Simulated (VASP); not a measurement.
Method: modified Becke-Johnson potential (mBJ) with spin-orbit coupling, VASP's PBE PAW potentials (set 64) (plane waves; VASP).

VASP input:

POSCAR:
```
ZnSe
1
    3.9475821128     0.0000000000     0.0000000000
    0.0000000000     3.9475821128     0.0000000000
    0.0000000000     0.0000000000     5.7042539134
Zn Se
2 2
Direct
  0.0000000000   0.0000000000   0.0000000000
  0.5000000000   0.5000000000   0.5000000000
  0.5000000000   0.0000000000   0.2500000000
  0.0000000000   0.5000000000   0.7500000000
```

File KPOINTS_OPT:
```
k-points along high-symmetry lines
15
Line-mode
Reciprocal
  0.000000   0.000000   0.000000 ! GAMMA
  0.500000   0.500000   0.000000 ! S

  0.000000   0.000000   0.000000 ! GAMMA
  0.000000   0.000000   0.500000 ! Z

  0.000000   0.000000   0.000000 ! GAMMA
  0.500000   0.000000   0.000000 ! X

  0.000000   0.000000   0.000000 ! GAMMA
  0.000000   0.500000   0.000000 ! Y

  0.000000   0.000000   0.000000 ! GAMMA
  0.500000   0.000000   0.500000 ! U

  0.000000   0.000000   0.000000 ! GAMMA
  0.000000   0.500000   0.500000 ! T

  0.500000   0.500000   0.000000 ! S
  0.500000   0.500000   0.500000 ! R

  0.000000   0.000000   0.500000 ! Z
  0.500000   0.500000   0.500000 ! R
```

KPOINTS:
```
Automatic
0
Gamma
6 6 4
0 0 0
```

### INCAR
```
SYSTEM = ZnSe
PREC = Accurate
ENCUT = 400
EDIFF = 1E-6
NELM = 200
ALGO = Normal
LREAL = .FALSE.
LASPH = .TRUE.
ISMEAR = 0
SIGMA = 0.05
METAGGA = MBJ
LMIXTAU = .TRUE.
LMAXMIX = 4
LWAVE = .FALSE.
LCHARG = .FALSE.
LORBIT = 11
ISIF = 0
LSORBIT = .TRUE.
MAGMOM = 0 0 0 0 0 0 0 0 0 0 0 0
GGA_COMPAT = .FALSE.
```

POTCAR, in this order: Zn Se (PBE.64 set). Program: vasp_ncl.

Output of the run:

### OSZICAR
```
       N       E                     dE             d eps       ncg     rms          rms(c)
DAV:   1     0.703519965452E+03    0.70352E+03   -0.13940E+04  3168   0.155E+03
DAV:   2     0.472084288118E+03   -0.23144E+03   -0.22471E+03  3240   0.363E+02
DAV:   3     0.443665798063E+03   -0.28418E+02   -0.28143E+02  3460   0.134E+02
DAV:   4     0.442634439553E+03   -0.10314E+01   -0.10284E+01  3732   0.249E+01
DAV:   5     0.442624433343E+03   -0.10006E-01   -0.10000E-01  3592   0.252E+00    0.140E+01
DAV:   6     0.442955915449E+03    0.33148E+00   -0.45627E+01  3900   0.135E+02    0.170E+01
DAV:   7     0.444275346951E+03    0.13194E+01   -0.74039E+00  3324   0.261E+01    0.130E+01
DAV:   8     0.445237762435E+03    0.96242E+00   -0.18054E+01  3172   0.336E+01    0.428E+00
DAV:   9     0.441246096642E+03   -0.39917E+01   -0.65026E+01  3288   0.699E+01    0.105E+01
DAV:  10     0.442783659633E+03    0.15376E+01   -0.48393E+00  3300   0.280E+01    0.933E+00
DAV:  11     0.442755055326E+03   -0.28604E-01   -0.38628E-02  3656   0.141E+00    0.951E+00
DAV:  12     0.442941199037E+03    0.18614E+00   -0.40831E-01  3220   0.806E+00    0.820E+00
DAV:  13     0.445018898027E+03    0.20777E+01   -0.31011E+00  3168   0.140E+01    0.936E+00
DAV:  14     0.446968925300E+03    0.19500E+01   -0.29075E+00  3316   0.997E+00    0.707E+00
DAV:  15     0.447106395540E+03    0.13747E+00   -0.36732E-01  3444   0.403E+00    0.557E+00
DAV:  16     0.447019873888E+03   -0.86522E-01   -0.13514E-01  3468   0.382E+00    0.559E+00
DAV:  17     0.447067637688E+03    0.47764E-01   -0.19250E-02  3284   0.103E+00    0.566E+00
DAV:  18     0.446675037848E+03   -0.39260E+00   -0.53008E-02  3396   0.295E+00    0.695E+00
DAV:  19     0.446809552176E+03    0.13451E+00   -0.78938E-03  3520   0.121E+00    0.628E+00
DAV:  20     0.446978664199E+03    0.16911E+00   -0.86576E-03  3236   0.160E+00    0.577E+00
DAV:  21     0.447186451467E+03    0.20779E+00   -0.16474E-01  3216   0.197E+00    0.585E+00
DAV:  22     0.447133548687E+03   -0.52903E-01   -0.25606E-02  3356   0.140E+00    0.635E+00
DAV:  23     0.447410361112E+03    0.27681E+00   -0.57288E-02  3220   0.379E+00    0.514E+00
DAV:  24     0.447444330001E+03    0.33969E-01   -0.79151E-02  3328   0.349E+00    0.325E+00
DAV:  25     0.447716054002E+03    0.27172E+00   -0.94240E-02  3408   0.368E+00    0.153E+00
DAV:  26     0.447787392217E+03    0.71338E-01   -0.21230E-02  3328   0.112E+00    0.113E+00
DAV:  27     0.447829576560E+03    0.42184E-01   -0.75847E-03  3168   0.715E-01    0.968E-01
DAV:  28     0.447891688343E+03    0.62112E-01   -0.33144E-03  3612   0.933E-01    0.605E-01
DAV:  29     0.447968851564E+03    0.77163E-01   -0.22627E-03  3200   0.378E-01    0.476E-01
DAV:  30     0.448011395589E+03    0.42544E-01   -0.14772E-03  3280   0.304E-01    0.486E-01
DAV:  31     0.448054352576E+03    0.42957E-01   -0.35914E-04  3484   0.119E-01    0.319E-01
DAV:  32     0.448124548252E+03    0.70196E-01   -0.29036E-03  3328   0.303E-01    0.171E-01
DAV:  33     0.448102022189E+03   -0.22526E-01   -0.80242E-04  3508   0.377E-01    0.197E-01
DAV:  34     0.448117187756E+03    0.15166E-01   -0.11620E-04  3256   0.175E-01    0.714E-02
DAV:  35     0.448124332717E+03    0.71450E-02   -0.18655E-05  3352   0.416E-02    0.393E-02
DAV:  36     0.448126362012E+03    0.20293E-02   -0.36100E-06  2820   0.189E-02    0.350E-02
DAV:  37     0.448130061859E+03    0.36998E-02   -0.95684E-06  3464   0.325E-02    0.143E-02
DAV:  38     0.448130543120E+03    0.48126E-03   -0.18855E-06  2556   0.180E-02    0.612E-03
DAV:  39     0.448130183502E+03   -0.35962E-03   -0.98469E-07  1844   0.903E-03    0.124E-03
DAV:  40     0.448130315680E+03    0.13218E-03   -0.19017E-07  1624   0.353E-03    0.863E-04
DAV:  41     0.448130485674E+03    0.16999E-03   -0.66058E-08  1620   0.289E-03    0.687E-04
DAV:  42     0.448130409051E+03   -0.76623E-04   -0.28593E-08  1620   0.212E-03    0.772E-04
DAV:  43     0.448130384031E+03   -0.25021E-04   -0.21886E-08  1620   0.120E-03    0.559E-04
DAV:  44     0.448130403256E+03    0.19225E-04   -0.81607E-09  1620   0.722E-04    0.503E-04
DAV:  45     0.448130401426E+03   -0.18294E-05   -0.13824E-09  1620   0.286E-04    0.352E-04
DAV:  46     0.448130348477E+03   -0.52950E-04   -0.96906E-10  1620   0.398E-04    0.995E-05
DAV:  47     0.448130340761E+03   -0.77154E-05   -0.52013E-10  1620   0.184E-04    0.836E-05
DAV:  48     0.448130322455E+03   -0.18307E-04   -0.23178E-10  1616   0.185E-04    0.720E-05
DAV:  49     0.448130327191E+03    0.47362E-05   -0.94381E-11  1608   0.106E-04    0.153E-05
DAV:  50     0.448130326231E+03   -0.95999E-06   -0.63694E-11  1600   0.528E-05
   1 F= 0.44813033E+03 E0= 0.44813033E+03  d E =-.895479E-11  mag=     0.0000     0.0000     0.0000
       N       E                     dE             ncg
       N       E                     dE             ncg
       N       E                     dE             ncg
       N       E                     dE             ncg
```

File OUTCAR:
```
------------------------ aborting loop because EDIFF is reached ----------------------------------------
  volume of cell :       88.89
      direct lattice vectors                 reciprocal lattice vectors
     3.947582113  0.000000000  0.000000000     0.253319620  0.000000000  0.000000000
     0.000000000  3.947582113  0.000000000     0.000000000  0.253319620  0.000000000
     0.000000000  0.000000000  5.704253913     0.000000000  0.000000000  0.175307764
  FREE ENERGIE OF THE ION-ELECTRON SYSTEM (eV)
  ---------------------------------------------------
  free  energy   TOTEN  =       448.1303262307 eV

  energy  without entropy=      448.1303262307  energy(sigma->0) =      448.13032623

     CMBJ =    1.0000

     CMBJA=   -0.0120

     CMBJB=    1.0230

     CMBJE=    0.5000

    CMBJ =    1.2784

 total charge

# of ion       s       p       d       tot
------------------------------------------
    1        0.437   0.410   9.808  10.655
    2        0.437   0.410   9.808  10.655
    3        1.558   2.719   0.032   4.309
    4        1.558   2.719   0.032   4.309
--------------------------------------------------
tot          3.992   6.257  19.679  29.929

 magnetization (x)

# of ion       s       p       d       tot
------------------------------------------
    1        0.000   0.000   0.000   0.000
    2        0.000   0.000   0.000   0.000
    3       -0.000  -0.000   0.000  -0.000
    4       -0.000  -0.000   0.000  -0.000
--------------------------------------------------
tot         -0.000  -0.000   0.000   0.000

 magnetization (y)

# of ion       s       p       d       tot
------------------------------------------
    1        0.000   0.000  -0.000   0.000
    2        0.000   0.000  -0.000   0.000
    3       -0.000   0.000   0.000   0.000
    4       -0.000  -0.000   0.000  -0.000
--------------------------------------------------
tot          0.000   0.000  -0.000   0.000

 magnetization (z)

# of ion       s       p       d       tot
------------------------------------------
    1        0.000   0.000  -0.000   0.000
    2        0.000   0.000   0.000   0.000
    3        0.000   0.000   0.000   0.000
    4        0.000   0.000   0.000   0.000
--------------------------------------------------
tot          0.000   0.000  -0.000   0.000

 Ion:    1  E_soc:     -0.0076539

 Ion:    2  E_soc:     -0.0076539

 Ion:    3  E_soc:     -0.0322739

 Ion:    4  E_soc:     -0.0322739
```
(Selected blocks of OUTCAR.)

File OUTCAR:
```
 val. band max:        2.2055665142   @ k =   0.0000   0.0000   0.0000

 cond. band min:       4.9286982635   @ k =   0.0000   0.0000   0.0000


 Fermi energy:         2.4111208116

 k-point     1 :       0.0000    0.0000    0.0000
  band No.  band energies     occupation
      1     -11.0738      1.00000
      2     -11.0738      1.00000
      3     -10.0774      1.00000
      4     -10.0774      1.00000
      5      -4.3425      1.00000
      6      -4.3425      1.00000
      7      -4.3377      1.00000
      8      -4.3377      1.00000
      9      -4.2231      1.00000
     10      -4.2231      1.00000
     11      -4.1303      1.00000
     12      -4.1303      1.00000
     13      -4.0029      1.00000
     14      -4.0029      1.00000
     15      -3.9352      1.00000
     16      -3.9352      1.00000
     17      -3.7225      1.00000
     18      -3.7225      1.00000
     19      -3.7191      1.00000
     20      -3.7191      1.00000
     21      -3.7176      1.00000
     22      -3.7176      1.00000
     23      -3.5236      1.00000
     24      -3.5236      1.00000
     25      -2.3500      1.00000
     26      -2.3500      1.00000
     27      -0.0141      1.00000
     28      -0.0141      1.00000
     29       0.1590      1.00000
     30       0.1590      1.00000
     31       1.8280      1.00000
     32       1.8280      1.00000
     33       2.1559      1.00000
     34       2.1559      1.00000
     35       2.2056      1.00000
     36       2.2056      1.00000
     37       4.9287      0.00000
     38       4.9287      0.00000
     39       6.0041      0.00000
     40       6.0041      0.00000
     41       6.5812      0.00000
     42       6.5812      0.00000
     43       8.6275      0.00000
     44       8.6275      0.00000

 k-point     2 :       0.1667    0.0000    0.0000
  band No.  band energies     occupation
      1     -10.9567      1.00000
      2     -10.9567      1.00000
      3     -10.0761      1.00000
      4     -10.0747      1.00000
...
```

mBJ is a potential without an energy functional, so only the levels count.

The compound is ZnSe in the zinc blende structure. This cell is a film held at an in-plane strain of -1 % and -1 %.
